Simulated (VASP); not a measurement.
An input for Quantum ESPRESSO's pw.x (written as the equivalent of a VASP run, and not itself run):

```
&CONTROL
  calculation = 'scf'
  pseudo_dir = './pseudo'
  outdir = './out'
  tprnfor = .true.
  tstress = .true.
/
&SYSTEM
  ibrav = 0
  nat = 6
  ntyp = 2
  ecutwfc = 82.3
  occupations = 'smearing'
  smearing = 'fermi-dirac'
  degauss = 0.003675
  input_dft = 'pbe'
/
&ELECTRONS
  conv_thr = 7.3e-08
  electron_maxstep = 100
/
ATOMIC_SPECIES
  Te 127.600 Te.upf
  Mo 95.950 Mo.upf
CELL_PARAMETERS angstrom
     3.5656500    0.0000000    0.0000000
    -1.7828250    3.0879430    0.0000000
     0.0000000    0.0000000   14.6477800
ATOMIC_POSITIONS crystal
  Te   0.3456860  0.6677590  0.6264430
  Te   0.6638180  0.3365310  0.3730770
  Te   0.6582020  0.3086390  0.1298120
  Te   0.3313810  0.6886990  0.8710600
  Mo   0.3294640  0.6741560  0.2493730
  Mo   0.6714490  0.3242150  0.7502350
K_POINTS automatic
  5 5 1 0 0 0
```

Problem. Write the VASP files for the same calculation (PBE).

Solution. This is not unique; one that fits is 
KPOINTS:
```
Automatic
0
G
5 5 1
0 0 0
```

### POSCAR
```
Te2Mo
1
    3.5656500000     0.0000000000     0.0000000000
   -1.7828250000     3.0879430000     0.0000000000
    0.0000000000     0.0000000000    14.6477800000
Te Mo
4 2
Direct
  0.3456860000   0.6677590000   0.6264430000
  0.6638180000   0.3365310000   0.3730770000
  0.6582020000   0.3086390000   0.1298120000
  0.3313810000   0.6886990000   0.8710600000
  0.3294640000   0.6741560000   0.2493730000
  0.6714490000   0.3242150000   0.7502350000
```

INCAR:
```
SIGMA = 0.05   # width (eV)
EDIFF = 1E-6
LASPH = .TRUE.
ISIF = 2   # forces and stress, cell fixed
ISMEAR = -1   # Fermi-Dirac
LCHARG = .FALSE.
SYSTEM = Te2Mo
PREC = Accurate
ENCUT = 300   # plane-wave cut-off (eV)
NELM = 100   # most electronic steps
GGA = PE
LWAVE = .FALSE.
ALGO = Normal   # blocked Davidson
LREAL = .FALSE.   # projection in real space or not
LMAXMIX = 4
```

POTCAR, in this order: Te Mo_sv (PBE.64 set). Program: vasp_std.

What does not carry over: the potentials are each code's own (VASP's PAW set, PseudoDojo norm-conserving files in pw.x), so ENCUT and ecutwfc are chosen apart and not converted; conv_thr bounds pw.x's estimated SCF error, while EDIFF bounds the energy change between steps.

The structure comes from a computed database's Te2Mo entry; how it stands against other phases isn't given here. The cell was not relaxed at this level, atoms are displaced from their ideal sites. The k-mesh is coarse (spacing up to 0.43 per Å, 2π included), so the numbers may not be converged in it.
